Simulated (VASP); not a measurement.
The system is HfTaN3.

```
CELL_PARAMETERS angstrom
1.49202 -5.05845 0.04892
1.53901 5.07295 -0.02333
0.06189 -0.05394 7.40316
ATOMIC_POSITIONS crystal
Hf 0.79688 0.25385 0.74013
Hf 0.25822 0.74853 0.26361
Ta 0.44200 0.46112 0.48317
Ta 0.60123 0.57690 0.98121
N 0.42776 0.60350 0.75247
N 0.64692 0.47195 0.24188
N 0.15310 0.87129 0.59643
N 0.15236 0.83948 0.92265
N 0.82529 0.13014 0.06255
N 0.83793 0.09572 0.46305
```

The cell was built by a generator and needn't be a form met in nature.

| Item | Value |
| --- | --- |
| Program | VASP 6.6.1 |
| Task | relaxation of cell and atoms |
| Functional | PBE |
| Potentials or basis | VASP PAW PBE potentials, release 64 (Hf_pv, Ta_pv, N) |
| Cutoff | 520 eV |
| k mesh | 8 × 8 × 3 |
| Occupations | gaussian, width 0.15 eV |
| Spin | no spin polarisation |

At the start: pressure 1.4 GPa; volume 11.37 Å³/atom.

Problem. Where does the relaxation end?

Solution. Over 21 steps the energy falls by 281.4 meV/atom and the volume is 11.21 Å³/atom (-1.4 %); space group C222_1 (No. 20, to 0.05 Å).

The path:
| step | energy change (eV) | largest force (eV/Å) | pressure (GPa) | volume (Å³) |
| --- | --- | --- | --- | --- |
| 1 | 0.0000 | 7.9975 | 1.42 | 113.65 |
| 2 | -1.2971 | 7.0418 | -3.42 | 115.17 |
| 3 | -2.0296 | 1.8838 | -5.72 | 114.61 |
| 4 | -2.4424 | 1.9561 | 11.22 | 108.69 |
| 5 | -2.4949 | 1.6255 | 6.50 | 110.10 |
| 6 | -2.6753 | 1.3891 | -2.79 | 113.37 |
| 7 | -2.7260 | 0.6726 | -0.26 | 112.30 |
| 8 | -2.7908 | 0.3749 | -1.41 | 112.58 |
| 9 | -2.7908 | 0.3850 | -1.41 | 112.58 |
| 10 | -2.8016 | 0.2131 | 2.03 | 111.34 |
| 11 | -2.8038 | 0.1907 | 1.03 | 111.69 |
| 12 | -2.8097 | 0.2172 | -0.27 | 112.14 |
| 13 | -2.8098 | 0.1815 | -0.14 | 112.08 |
| 14 | -2.8127 | 0.0679 | -0.16 | 112.12 |
| 15 | -2.8128 | 0.0888 | -0.16 | 112.13 |
| 16 | -2.8136 | 0.0486 | 0.23 | 111.99 |
| 17 | -2.8136 | 0.0486 | 0.24 | 111.99 |
| 18 | -2.8140 | 0.0326 | -0.17 | 112.14 |
| 19 | -2.8140 | 0.0356 | -0.12 | 112.12 |
| 20 | -2.8141 | 0.0320 | 0.00 | 112.06 |
| 21 | -2.8141 | 0.0289 | 0.01 | 112.06 |

Final structure:
```cif
data_structure
_symmetry_space_group_name_H-M 'P 1'
_symmetry_Int_Tables_number 1
_cell_length_a 5.1852
_cell_length_b 5.1848
_cell_length_c 7.3955
_cell_angle_alpha 90.048
_cell_angle_beta 89.953
_cell_angle_gamma 145.692
_cell_volume 112.06
loop_
_atom_site_label
_atom_site_type_symbol
_atom_site_fract_x
_atom_site_fract_y
_atom_site_fract_z
_atom_site_occupancy
Hf1 Hf 0.77220 0.24676 0.75044 1
Hf2 Hf 0.25556 0.76322 0.25119 1
Ta1 Ta 0.44740 0.43846 0.50070 1
Ta2 Ta 0.58247 0.57351 0.00062 1
N1 N 0.42194 0.59691 0.75076 1
N2 N 0.60581 0.41312 0.25060 1
N3 N 0.15022 0.86267 0.57159 1
N4 N 0.15623 0.86887 0.92875 1
N5 N 0.87830 0.14769 0.07279 1
N6 N 0.87156 0.14126 0.42972 1
```

The PBE cell relaxation behind this (10 atoms in its input) took 8.9 min (wall time) on 4 MPI ranks of Intel Xeon 6975P-C (Granite Rapids). Command: `mpirun -np 4 vasp_std > vasp.out`. The host was shared, so the time is rough.
